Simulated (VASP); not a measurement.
Level of theory: PBE GGA with spin-orbit coupling, VASP's PBE PAW potentials (set 64) (plane waves; VASP 6.6.1).

Input for VASP

### KPOINTS
```
Regular mesh
0
gamma
18 18 18
0 0 0
```

File POSCAR:
```
Au
4.184220
  0.0000000000   0.5000000000   0.5000000000
  0.5000000000   0.0000000000   0.5000000000
  0.5000000000   0.5000000000   0.0000000000
Au
1
Cartesian
  0.0000000000   0.0000000000   0.0000000000
```

INCAR:
```
! general
SYSTEM         =  Au
PREC           =  Accurate
ENCUT          =  300   ! plane-wave cut-off (eV)
LREAL          =  .FALSE.
LASPH          =  .TRUE.   ! aspherical one-centre terms

! electronic loop
EDIFF          =  1E-6
NELM           =  100
ALGO           =  Normal
LMAXMIX        =  6

! smearing
ISMEAR         =  -1
SIGMA          =  0.1

! functional
GGA            =  PE   ! PBE
GGA_COMPAT     =  .FALSE.

! spin
MAGMOM         =  3*0.0
LSORBIT        =  .TRUE.
LNONCOLLINEAR  =  .TRUE.

! ions
ISIF           =  2   ! forces and stress, cell fixed

! output
LWAVE          =  .FALSE.
LCHARG         =  .FALSE.
LORBIT         =  11   ! lm-projected
```

POTCAR, in this order: Au (PBE.64 set). Program: vasp_ncl.

What VASP printed:

OSZICAR:
```
       N       E                     dE             d eps       ncg     rms          rms(c)
DAV:   1     0.379741464206E+02    0.37974E+02   -0.41500E+03  7940   0.726E+02
DAV:   2    -0.323567673968E+01   -0.41210E+02   -0.38918E+02  7564   0.190E+02
DAV:   3    -0.379188521907E+01   -0.55621E+00   -0.55361E+00  8522   0.216E+01
DAV:   4    -0.379418153392E+01   -0.22963E-02   -0.22962E-02  7440   0.151E+00
DAV:   5    -0.379420500228E+01   -0.23468E-04   -0.23470E-04  7688   0.157E-01    0.897E+00
DAV:   6    -0.352927133212E+01    0.26493E+00   -0.53558E-01  7228   0.931E+00    0.580E+00
DAV:   7    -0.351325419512E+01    0.16017E-01   -0.37723E-02  7656   0.246E+00    0.308E+00
DAV:   8    -0.351135254067E+01    0.19017E-02   -0.76115E-04  7398   0.244E-01    0.135E+00
DAV:   9    -0.351116700545E+01    0.18554E-03   -0.20782E-04  7566   0.159E-01    0.842E-02
DAV:  10    -0.351117117321E+01   -0.41678E-05   -0.16890E-06  7736   0.155E-02    0.365E-02
DAV:  11    -0.351117386613E+01   -0.26929E-05   -0.11432E-06  6972   0.124E-02    0.111E-02
DAV:  12    -0.351117417572E+01   -0.30959E-06   -0.35703E-08  3604   0.191E-03
   1 F= -.35111742E+01 E0= -.35064294E+01  d E =-.948946E-02  mag=     0.0000     0.0000    -0.0000
```

File OUTCAR:
```
------------------------ aborting loop because EDIFF is reached ----------------------------------------
  FORCE on cell =-STRESS in cart. coord.  units (eV):
  Direction    XX          YY          ZZ          XY          YZ          ZX
  --------------------------------------------------------------------------------------
  Total       -0.4982991     -0.4982991     -0.4982991      0.0000000      0.0000000      0.0000000
  in kB      -43.5930354    -43.5930354    -43.5930354      0.0000000      0.0000000      0.0000000
  external PRESSURE =     -43.5930354 kB  Pullay stress =       0.0000000 kB
  volume of cell :       18.31
      direct lattice vectors                 reciprocal lattice vectors
     0.000000000  2.092110000  2.092110000    -0.238993170  0.238993170  0.238993170
     2.092110000  0.000000000  2.092110000     0.238993170 -0.238993170  0.238993170
     2.092110000  2.092110000  0.000000000     0.238993170  0.238993170 -0.238993170
 POSITION                                       TOTAL-FORCE (eV/Angst)
 -----------------------------------------------------------------------------------
      0.00000      0.00000      0.00000         0.000000      0.000000      0.000000
 -----------------------------------------------------------------------------------
    total drift:                                0.000000     -0.000000      0.000000
  FREE ENERGIE OF THE ION-ELECTRON SYSTEM (eV)
  ---------------------------------------------------
  free  energy   TOTEN  =        -3.5111741757 eV

  energy  without entropy=       -3.5016847133  energy(sigma->0) =       -3.50642944

 total charge

# of ion       s       p       d       tot
------------------------------------------
    1        0.521   0.317   8.726   9.564

 magnetization (x)

# of ion       s       p       d       tot
------------------------------------------
    1       -0.000  -0.000   0.000  -0.000

 magnetization (y)

# of ion       s       p       d       tot
------------------------------------------
    1        0.000   0.000   0.000   0.000

 magnetization (z)

# of ion       s       p       d       tot
------------------------------------------
    1        0.000   0.000   0.000   0.000

 Ion:    1  E_soc:     -0.5674694
```
(Selected blocks of OUTCAR.)

At this cut-off the stress carries a Pulay error, which pulls relaxed volumes low.

The structure comes from a computed database's Au entry; how it stands against other phases isn't given here. The cell was not relaxed at this level. The run is one of a series of settings (GGA_COMPAT = .FALSE., LNONCOLLINEAR = .TRUE., LSORBIT = .TRUE., MAGMOM = 0.0 0.0 0.0, program vasp_ncl against the base run), some of them coarse on purpose.
